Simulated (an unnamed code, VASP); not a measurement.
# PtSeS (1T PtSSe monolayer) in two plane-wave programs

Aim: how closely do two programs agree when they are given the same cell, functional and k mesh? Of the first pair: The structure shown is the start of the unnamed-code relaxation below; VASP solves that cell, so the two are compared at the walk's first step.

Method: plane waves, with VASP 6.6.1 beside it; PBE, in the unnamed code.

### 1. The structure

The cell holds 3 atoms: 1 Pt, 1 S and 1 Se. Its edges and angles: a = 3.661 Å, b = 3.661 Å, c = 15.860 Å, α = 90.0°, β = 90.0°, γ = 120.0°. As first built, before any earlier steps moved the atoms or strained the cell (in the runner's words): own sheet built from covalent radii; start for a relaxation. Vacuum lies along c.

### 2. The unnamed code: relaxation, PBE

The unnamed code runs on its default PAW (the set named soft_2) files.

The two programs are compared at the cell with which this relaxation starts, whose forces are those of its first step.

The input, input.yaml:

```yaml
crystal:
  lattice:
    - [3.66054844, 0.0, 0.0]
    - [-1.83027422, 3.1701279408, 0.0]
    - [0.0, 0.0, 15.86]
  atoms:
    - { symbol: Pt, position: [0.0, 0.0, 0.5026739915] }
    - { symbol: S, position: [0.3333333333, 0.6666666667, 0.5788529509] }
    - { symbol: Se, position: [0.6666666667, 0.3333333333, 0.4184730476] }
kpoints:
  mp_grid: { grid: [8, 8, 1] }
scf:
  occupations: { method: fermi_dirac, width: 0.05 }
  max_iter: 100
hamiltonian:
  xc: pbe
relax:
  adjacent_minimum: "off"
  f_tol: 0.01
  max_steps: 60
  cell: { fix: [c, alpha, beta] }
```

Command:

```sh
dft run input.yaml --threads 4 --pin off --max-ram 10240MiB --backend cpu --events-out ev --progress --plain --runs-dir out
```

Numbers of over 12 decimals in the logs are rounded to 6 here.

Output:

```text
Engine: dft, aarch64-unknown-linux-gnu
Pseudopotentials: kind: paw
Pseudopotential: Pt, paw, valence charge 18, recommended cutoff 420 eV (normal), Pt.paw
Pseudopotential: S, paw, valence charge 6, recommended cutoff 420 eV (normal), S.paw
Pseudopotential: Se, paw, valence charge 16, recommended cutoff 420 eV (normal), Se.paw
Functional definition: PBE
  parameter kappa = 0.804
  parameter beta = 0.066725
  exchange = pbe_x(kappa = kappa, mu = beta*pi^2/3)
  correlation = pbe_c(beta = beta)
Crystal: 3 atoms, lattice volume = 184.046 Å³
Basis set: ecut = 420 eV, 3593 PW (Γ), exchange–correlation on 50×50×216 points (8 copies of the dense FFT grid, shifted against one another)
Bands: 24, of which v1, the nominal top of the filled ones, is band 20 counted from 1 (19 counted from 0)
Symmetry: 6 space group operations
Space group: P3m1 (ITA 156), of the structure as read, at distance tolerance 5.7e-5 Å
k-points: 10 of 64 (time reversal used)
Non-local potential: Pt, projectors of the file, l = 0: 3, l = 1: 2, l = 2: 2, l = 3: 1
Non-local potential: S, projectors of the file, l = 0: 2, l = 1: 2, l = 2: 2
Non-local potential: Se, projectors of the file, l = 0: 2, l = 1: 2, l = 2: 3, l = 3: 1
PAW form: soft (Blöchl's): semilocal exchange-correlation on the pseudo side does not see the compensation charge
PAW one-centre angular grid: Pt, 590 points (default); XC on 64 Gauss nodes
PAW one-centre angular grid: S, 110 points (default); XC on 64 Gauss nodes
PAW one-centre angular grid: Se, 590 points (default); XC on 64 Gauss nodes
Initial density: superposition of atomic densities (neutral atoms: chi_scale 0, normalization atom), corrected by the library's trained network
Initial wavefunctions: pseudopotential atomic-orbital guess
Functional: x = pbe(κ = 0.804, μ = 0.219515), c = pbe(β = 0.066725)
SCF iter   1: F=—  HF=-18895.255018 eV  |F-HF|=—  |Δ(HF+E_count)|=         —  Δρ=1.89e-3  dr2=2.85e-2  ethr=1.77e-3  ⟨swp⟩=7.7  Hψ=1235  notcnv=0
preconditioner: auto → Resta (q_TF=auto, 2.116 Å⁻¹)  ε∞=3.1  [insulator: Δε(μ)=1.534 eV  Ē_g=8.938 eV  σ=0.050 eV  W_gap=1.00  n_scr=28 (ndim 8)  ℏωp=12.8 eV  f_vac=0.640  D(μ)=0.00/eV (n_scr^D=0)  ε∞_Penn≈3.1  vacuum switching on, ρ_ref=5.8e-3 e/Å³]
SCF iter   2: F=—  HF=-18895.257324 eV  |F-HF|=—  |Δ(HF+E_count)|=   2.31e-3  Δρ=1.71e-3  dr2=2.06e-2  ethr=7.13e-5  ⟨swp⟩=2.2  Hψ=448  notcnv=0
SCF iter   3: F=—  HF=-18895.255244 eV  |F-HF|=—  |Δ(HF+E_count)|=   2.08e-3  Δρ=6.70e-4  dr2=7.43e-4  ethr=5.14e-5  ⟨swp⟩=2.0  Hψ=269  notcnv=0
SCF iter   4: F=—  HF=-18895.255518 eV  |F-HF|=—  |Δ(HF+E_count)|=   2.74e-4  Δρ=3.08e-4  dr2=3.32e-4  ethr=1.86e-6  ⟨swp⟩=2.0  Hψ=374  notcnv=0
SCF iter   5: F=—  HF=-18895.255475 eV  |F-HF|=—  |Δ(HF+E_count)|=   4.22e-5  Δρ=9.77e-5  dr2=3.40e-5  ethr=8.30e-7  ⟨swp⟩=2.1  Hψ=286  notcnv=0
SCF iter   6: F=—  HF=-18895.255529 eV  |F-HF|=—  |Δ(HF+E_count)|=   5.41e-5  Δρ=4.74e-5  dr2=4.92e-6  ethr=8.51e-8  ⟨swp⟩=2.0  Hψ=316  notcnv=0
SCF iter   7: F=—  HF=-18895.255530 eV  |F-HF|=—  |Δ(HF+E_count)|=   1.61e-7  Δρ=1.21e-5  dr2=5.12e-7  ethr=1.23e-8  ⟨swp⟩=2.0  Hψ=348  notcnv=0
SCF iter   8: F=-18895.255530 eV  HF=-18895.255530 eV  |F-HF|=3.58e-8  |Δ(HF+E_count)|=   4.08e-8  Δρ=3.25e-6  dr2=6.45e-8  ethr=2.50e-10  ⟨swp⟩=5.1  Hψ=898  notcnv=0
SCF 1 converged in 8 iterations: F = -18895.255530 eV  dr2 = 6.45e-8
  greatest PAW one-centre occupation: 1.000 electrons in one spin orbital (limit 2), on the Pt atom at site 0 (counted from 0), in its partial waves of l = 0
relax step   1: F+E_penalty+E_count = -18895.25552959 eV  Δ(F+E_penalty+E_count) = +0.000e0 eV  max|allowed force component| = 2.973e-2 eV/Å  Δτ_max = 0.0000 Å  P = -0.032 GPa  Ω = 184.046 Å³  fix = [c, alpha, beta]  reactions: c -0.033 GPa  (8 SCF iters, dr2 threshold 1.00e-7 eV, accepted)
[...]
relax step   2: F+E_penalty+E_count = -18895.25556825 eV  Δ(F+E_penalty+E_count) = -3.866e-5 eV  max|allowed force component| = 9.237e-3 eV/Å  Δτ_max = 0.0027 Å  P = +0.007 GPa  Ω = 184.060 Å³  energy of the carried Pulay correction = -8.697e-7 eV  fix = [c, alpha, beta]  reactions: c +0.015 GPa  (5 SCF iters, dr2 threshold 5.53e-8 eV, accepted)
[...]
relax step   3: F+E_penalty+E_count = -18895.25556827 eV  Δ(F+E_penalty+E_count) = -1.585e-8 eV  max|allowed force component| = 9.143e-3 eV/Å  Δτ_max = 0.0000 Å  P = +0.007 GPa  Ω = 184.060 Å³  fix = [c, alpha, beta]  reactions: c +0.015 GPa  stress off target by 3.77e-3 GPa on what of the cell is left free  SCF on the basis re-selected at this cell (its energy is not comparable with the rows above)  (7 SCF iters)
basis re-selected at this cell: Δ(F+E_penalty+E_count) = -1.585e-8 eV, ΔP = -0.000 GPa vs the last step (what re-selecting the basis moved, of the pressure what is left beyond the Pulay correction that the steps carried, after the strain that the cell walked since its last selection, with what the two solves' SCF thresholds leave and, on support functions, any second-order correction that the steps lacked; it is no m [...]
SCF converged after 7 iterations
Free energy (F): -18895.255568 eV
Harris-Foulkes:  -18895.255568 eV  (|F-HF|=1.46e-11)
Internal energy: -18895.255568 eV  (E = F + TS)
E sigma→0 (E₀):  -18895.255568 eV
Entropy (-TS):   -0.000000 eV (-0.000 meV/atom)
Fermi energy:    0.196568 eV
--- Per-component energies (eV) ---
  E_band       = -1113.007119
  E_kinetic    = 860.358361
  E_local      = -24444.950840  (includes V_loc(G=0)·N_el)
  E_nonlocal   = -367.935391
  E_hartree    = 11700.980000
  E_xc         = -462.264958
  E_vxc        = -487.317662  (∫ρ·V_xc dr)
  E_paw        = -11965.662523  (= ΣΔE_a)
  E_vpaw       = -75.121441  (= ΣTr[D̂ρ^β])
  E_aug_tail   = -0.000383  (compensation charges beyond the density's cutoff)
  E_ewald      = 5784.220166
  E_smearing   = -0.000000  (= −TS)
  E_closure    = 0.000000  (closes the sum)
  Σ components = -18895.255568   (vs F -18895.255568, Δ=0.00e0)
--- Forces (eV/Å), atoms counted from 1 ---
  atom   1  Pt    -0.00000000    -0.00000000    -0.00307958
  atom   2  S     -0.00000000    -0.00000000     0.00914349
  atom   3  Se     0.00000000     0.00000000    -0.00606311
  max |Σ_I F_I| component: 7.94e-7 eV/Å
--- Stress (GPa, compression-positive) ---
        0.003769       0.000000      -0.000000
        0.000000       0.003769      -0.000000
       -0.000000      -0.000000       0.014687
  P = ⅓ Tr σ = 0.0074 GPa (0.074 kbar)
--- Relaxed structure (2 steps of the walk, 2 accepted, 1 SCFs on fresh bases) ---
  F+E_penalty+E_count = -18895.25556827 eV   max|allowed force component| = 9.143e-3 eV/Å   (the final SCF, on the basis selected at the relaxed cell)
  cell:  # Å, volume = 184.0604 Å³
    - [3.660693, 0.0, 0]
    - [-1.830346, 3.170253, 0]
    - [0, 0, 15.86]
  atoms:
    - { symbol: Pt, position: [0, 0, 0.502756] }
    - { symbol: S, position: [0.333333, 0.666667, 0.578683] }
    - { symbol: Se, position: [0.666667, 0.333333, 0.418561] }
```

The job ended after 2.9 s (4 threads of Arm Neoverse V2, shared host; peak memory 0.44 GiB).

### 3. VASP: single point, PBE, start cell, pair 1

The same cell, functional, mesh and smearing now go to VASP, with its own data sets.

Lines of VASP's logs that name or quote its potential files are left out.

The input, INCAR:

```
SYSTEM = PtSeS
PREC = Accurate
ENCUT = 400
EDIFF = 1E-06
NELM = 120
ISMEAR = -1
SIGMA = 0.05
LREAL = .FALSE.
ALGO = Normal
GGA = PE
NBANDS = 17
LASPH = .TRUE.
LORBIT = 11
LWAVE = .FALSE.
LCHARG = .FALSE.
ISIF = 2
GGA_COMPAT = .FALSE.
EFERMI = MIDGAP
```

The input, POSCAR:

```
PtSeS
1.0
    3.6605480000      0.0000000000      0.0000000000
   -1.8302740000      3.1701280000      0.0000000000
    0.0000000000      0.0000000000     15.8600000000
Pt S Se
1 1 1
Direct
    0.0000000000      0.0000000000      0.5026740227
    0.3333333333      0.6666666667      0.5788529634
    0.6666666667      0.3333333333      0.4184730769
```

The input, KPOINTS:

```
Automatic mesh
0
Gamma
8 8 1
0 0 0
```

Potentials, in the order of the species: Pt, S and Se (PBE family, release 64).

Command:

```sh
mpirun -np 1 vasp_std
```

Output:

```text
[banner, memory and clock lines left out]
running    1 mpi-ranks, on    1 nodes
 distrk:  each k-point on    1 cores,    1 groups
 distr:  one band on    1 cores,    1 groups

 POSCAR found type information on POSCAR PtS Se
 POSCAR found :  3 types and       3 ions
 LDA part: xc-table for (Slater+PW92), standard interpolation
 POSCAR, INCAR and KPOINTS ok, starting setup
 FFT: planning ... GRIDC
 FFT: planning ... GRID_SOFT
 FFT: planning ... GRID
 WAVECAR not read
 entering main loop
       N       E                     dE             d eps       ncg     rms          rms(c)
DAV:   1     0.140457596642E+03    0.14046E+03   -0.71061E+03   340   0.803E+02
DAV:   2    -0.429746157081E+01   -0.14476E+03   -0.13892E+03   467   0.174E+02
DAV:   3    -0.157378168884E+02   -0.11440E+02   -0.11370E+02   405   0.592E+01
DAV:   4    -0.159507995306E+02   -0.21298E+00   -0.21276E+00   454   0.894E+00
DAV:   5    -0.159548515096E+02   -0.40520E-02   -0.40517E-02   469   0.121E+00    0.143E+01
DAV:   6    -0.150605774792E+02    0.89427E+00   -0.61017E+00   384   0.232E+01    0.854E+00
DAV:   7    -0.148730252505E+02    0.18755E+00   -0.16319E+00   371   0.125E+01    0.399E+00
DAV:   8    -0.148278248783E+02    0.45200E-01   -0.12059E-01   452   0.330E+00    0.881E-01
DAV:   9    -0.148236590904E+02    0.41658E-02   -0.27620E-02   438   0.142E+00    0.211E-01
DAV:  10    -0.148238713744E+02   -0.21228E-03   -0.24690E-03   433   0.344E-01    0.137E-01
DAV:  11    -0.148239069334E+02   -0.35559E-04   -0.27861E-04   462   0.955E-02    0.648E-02
DAV:  12    -0.148239200721E+02   -0.13139E-04   -0.43395E-05   455   0.400E-02    0.134E-02
DAV:  13    -0.148239474290E+02   -0.27357E-04   -0.17649E-05   414   0.269E-02    0.100E-02
DAV:  14    -0.148239857713E+02   -0.38342E-04   -0.76447E-06   404   0.163E-02    0.493E-03
DAV:  15    -0.148240083408E+02   -0.22570E-04   -0.22575E-06   348   0.640E-03    0.370E-03
DAV:  16    -0.148240400969E+02   -0.31756E-04   -0.50741E-06   336   0.760E-03    0.424E-03
DAV:  17    -0.148240541694E+02   -0.14072E-04   -0.86876E-07   306   0.337E-03    0.199E-03
DAV:  18    -0.148240638108E+02   -0.96415E-05   -0.63040E-07   319   0.229E-03    0.750E-04
DAV:  19    -0.148240676348E+02   -0.38239E-05   -0.18899E-07   333   0.122E-03    0.778E-04
DAV:  20    -0.148240694140E+02   -0.17793E-05   -0.50925E-08   342   0.846E-04    0.324E-04
DAV:  21    -0.148240701168E+02   -0.70279E-06   -0.19621E-08   342   0.508E-04
   1 F= -.14824070E+02 E0= -.14824070E+02  d E =-.117335E-06
```

From OUTCAR (step 3):

```text
ion  position               nearest neighbor table
   1  0.000  0.000  0.503-   2 2.43   2 2.43   2 2.43   3 2.50   3 2.50   3 2.50
   2  0.333  0.667  0.579-   1 2.43   1 2.43   1 2.43
   3  0.667  0.333  0.418-   1 2.50   1 2.50   1 2.50

  LATTYP: Found a hexagonal cell.
 ALAT       =     3.6605480000
 C/A-ratio  =     4.3326846144

 Subroutine GETGRP returns: Found  6 space group operations
 (whereof  6 operations were pure point group operations)

The static configuration has the point symmetry C_3v.

 Found     10 irreducible k-points:

   k-points           NKPTS =     10   k-points in BZ     NKDIM =     10   number of bands    NBANDS=     17

   dimension x,y,z NGX =    24 NGY =   24 NGZ =  108
   dimension x,y,z NGXF=    48 NGYF=   48 NGZF=  216

   ENCUT  =  400.0 eV  29.40 Ry    5.42 a.u.   5.97  5.97 25.86*2*pi/ulx,y,z

   NELECT =      22.0000    total number of electrons

 k-points in reciprocal lattice and weights: Automatic mesh
   0.00000000  0.00000000  0.00000000       0.016
   0.12500000 -0.00000000  0.00000000       0.094
   0.25000000 -0.00000000  0.00000000       0.094
   0.37500000 -0.00000000  0.00000000       0.094
   0.50000000 -0.00000000  0.00000000       0.047
   0.12500000  0.12500000  0.00000000       0.094
   0.25000000  0.12500000  0.00000000       0.188
   0.37500000  0.12500000  0.00000000       0.188
   0.25000000  0.25000000  0.00000000       0.094
   0.37500000  0.25000000  0.00000000       0.094

 average (electrostatic) potential at core
       1 -76.4754       2 -93.5406       3 -60.4243

 E-fermi :  -1.5556

 k-point     1 :       0.0000    0.0000    0.0000
  band No.  band energies     occupation
    ...
      7      -5.1574      2.00000
      8      -3.4669      2.00000
      9      -2.8932      2.00000
     10      -2.4813      2.00000
     11      -2.4813      2.00000
     12       0.7018      0.00000
     13       0.7018      0.00000
     14       2.4747      0.00000
     15       3.3107      0.00000
     16       3.6247      0.00000
    ...

 k-point     2 :       0.1250   -0.0000    0.0000
  band No.  band energies     occupation
    ...
      7      -5.2816      2.00000
      8      -3.9531      2.00000
      9      -2.7862      2.00000
     10      -2.4610      2.00000
     11      -2.3518      2.00000
     12      -0.1562      0.00000
     13       0.4811      0.00000
     14       2.9186      0.00000
     15       3.6585      0.00000
     16       4.1236      0.00000
    ...

 k-point     3 :       0.2500   -0.0000    0.0000
  band No.  band energies     occupation
    ...
      7      -5.4109      2.00000
      8      -4.4517      2.00000
      9      -2.9104      2.00000
     10      -2.7354      2.00000
     11      -2.4961      2.00000
     12      -0.8111      0.00000
     13       0.2836      0.00000
     14       3.4799      0.00000
     15       3.8335      0.00000
     16       4.3660      0.00000
    ...

  Total       -0.1299934     -0.1299935     -0.1058316      0.0000000     -0.0000000     -0.0000000
  in kB       -1.1316338     -1.1316341     -0.9212977      0.0000000     -0.0000000     -0.0000000
  external PRESSURE =      -1.0615219 kB  Pullay stress =       0.0000000 kB

  energy-cutoff  :      400.00
  volume of cell :      184.05
      direct lattice vectors                 reciprocal lattice vectors
     3.660548000  0.000000000  0.000000000     0.273183141  0.157722338  0.000000000
    -1.830274000  3.170128000  0.000000000     0.000000000  0.315444676  0.000000000
     0.000000000  0.000000000 15.860000000     0.000000000  0.000000000  0.063051702

 POSITION                                       TOTAL-FORCE (eV/Angst)
 -----------------------------------------------------------------------------------
      0.00000      0.00000      7.97241        -0.000000     -0.000000      0.055719
     -0.00000      2.11342      9.18061         0.000000      0.000000     -0.059566
      1.83027      1.05671      6.63698        -0.000000     -0.000000      0.003846
 -----------------------------------------------------------------------------------
    total drift:                               -0.000000     -0.000001      0.000094

  FREE ENERGIE OF THE ION-ELECTRON SYSTEM (eV)
  ---------------------------------------------------
  free  energy   TOTEN  =       -14.8240701168 eV

  energy  without entropy=      -14.8240699995  energy(sigma->0) =      -14.82407006

 total charge
# of ion       s       p       d       tot
------------------------------------------
    1        0.675   0.715   7.969   9.359
    2        1.359   2.255   0.000   3.614
    3        1.478   2.257   0.059   3.794
--------------------------------------------------
tot          3.512   5.227   8.028  16.766

[... 3 further parts left out ...]
```

### 4. Comparison

Known differences besides the potentials themselves: the data sets hold 40 valence electrons in the unnamed code (on its default PAW (the set named soft_2) files) and 22 in VASP; the cutoff is 420 eV in the unnamed code and 400 eV in VASP. Total energies have different zeros and are not compared.

Forces (eV/Å; atoms numbered as in POSCAR):

```csv
atom,"unnamed code x, y, z","VASP x, y, z"
Pt1,"0.000, 0.000, 0.029","0.000, 0.000, 0.056"
S2,"0.000, 0.000, -0.030","0.000, 0.000, -0.060"
Se3,"0.000, 0.000, 0.000","0.000, 0.000, 0.004"
```

The forces differ by 13 meV/Å r.m.s., which is 49.0 % of the r.m.s. force of 0.027 eV/Å (both taken over all components). Where the cell holds vacuum, a pressure given here is an average over it and none of the material.

### 5. What the set-up changes

Further runs change the set-up of one program: the unnamed code's method, potentials or start, or VASP's data sets, cutoff or form of LDA. The table gives that difference for each run.

```csv
run,r.m.s. force difference (meV/Å)
as above,13
"VASP with the data sets Pt, S and Se_sv_GW and a cutoff of 620 eV",14
```

### 6. The unnamed code: relaxation, PBE

This run makes the geometry at which the two programs are then compared.

The structure compared here is the end of the unnamed-code relaxation.

This is the run of step 2 again, met here at its other cell.

### 7. VASP: single point, PBE, cell relaxed in part, pair 2

The same cell, functional, mesh and smearing now go to VASP, with its own data sets.

Edit INCAR of step 3 so:

```diff
@@ -2,3 +2,3 @@
 PREC = Accurate
-ENCUT = 400
+ENCUT = 500
 EDIFF = 1E-06
```

The input, POSCAR:

```
PtSeS
1.0
    3.6606926245      0.0000000000      0.0000000000
   -1.8303463123      3.1702528083      0.0000000000
    0.0000000000      0.0000000000     15.8600000000
Pt S Se
1 1 1
Direct
    0.0000000000      0.0000000000      0.5027556178
    0.3333333333      0.6666666667      0.5786831895
    0.6666666667      0.3333333333      0.4185611828
```

KPOINTS is that of step 3.

Command:

```sh
mpirun -np 1 vasp_std
```

Output:

```text
[... set-up lines as in an earlier step ...]
 entering main loop
       N       E                     dE             d eps       ncg     rms          rms(c)
DAV:   1     0.151001939695E+03    0.15100E+03   -0.80770E+03   340   0.967E+02
DAV:   2    -0.167924791603E+01   -0.15268E+03   -0.14566E+03   432   0.184E+02
DAV:   3    -0.156865804000E+02   -0.14007E+02   -0.13882E+02   422   0.649E+01
DAV:   4    -0.159511213290E+02   -0.26454E+00   -0.26418E+00   429   0.101E+01
[...]
DAV:  19    -0.148246611121E+02   -0.32258E-05   -0.14662E-07   333   0.120E-03    0.765E-04
DAV:  20    -0.148246627460E+02   -0.16338E-05   -0.44214E-08   342   0.809E-04    0.384E-04
DAV:  21    -0.148246634368E+02   -0.69081E-06   -0.19761E-08   342   0.483E-04
   1 F= -.14824663E+02 E0= -.14824663E+02  d E =-.121470E-06
```

Hardware: 1 MPI rank of Intel Xeon Platinum 8259CL at 2.50GHz (Skylake/Cascade Lake), shared host.

From OUTCAR (step 7):

```text
  Total       -0.0877456     -0.0877456     -0.0465890      0.0000000      0.0000000      0.0000000
  in kB       -0.7637930     -0.7637930     -0.4055403      0.0000000      0.0000000      0.0000000
  external PRESSURE =      -0.6443754 kB  Pullay stress =       0.0000000 kB

 POSITION                                       TOTAL-FORCE (eV/Angst)
 -----------------------------------------------------------------------------------
      0.00000      0.00000      7.97370         0.000000      0.000000      0.023617
     -0.00000      2.11350      9.17792        -0.000000     -0.000000     -0.021706
      1.83035      1.05675      6.63838         0.000000      0.000000     -0.001911
 -----------------------------------------------------------------------------------
    total drift:                               -0.000000     -0.000000      0.000369

  FREE ENERGIE OF THE ION-ELECTRON SYSTEM (eV)
  ---------------------------------------------------
  free  energy   TOTEN  =       -14.8246634368 eV

  energy  without entropy=      -14.8246633153  energy(sigma->0) =      -14.82466338

[... 1 part as in an earlier step ...]

[... 2 further parts left out ...]
[key lines of the parts left out:]
E-fermi :  -1.5527
```

### 8. Side by side

What differs besides the data sets and the points named for the pairs above, as far as they apply: the data sets hold 40 valence electrons in the unnamed code (on its default PAW (the set named soft_2) files) and 22 in VASP; the cutoff is 420 eV in the unnamed code and 500 eV in VASP; the unnamed code's pressure holds a Pulay correction, VASP's none. Total energies have different zeros and are not compared.

Both answers:

```csv
quantity,unnamed code,VASP,difference
pressure (GPa),0.01,-0.06,+0.07
gap on the k mesh (eV),1.505,1.506,0.000
```

The largest component of a force difference here is 31 meV/Å. A gap on the mesh is an upper bound, since the band edges may lie between its points; neither run holds spin-orbit coupling, which can move the band edges of a compound of Pt. Where the cell holds vacuum, a pressure given here is an average over it and none of the material.

(Part 1 of 2 ends here.)

[Lines on the potential files, build, host, timing and source positions are cut from VASP's logs without a mark.]

[Logs are printed without paths, hosts, clocks, repeated set-up lines and the standing remarks that a program may print on its own settings, such as how far it seeks lower states.]

[Hosts, paths, dates, database ids (printed as entryN), source tags and the programs' standing remarks are cut or masked in the printed files.]

[VASP runs that did not converge can be left out without a line of their own.]
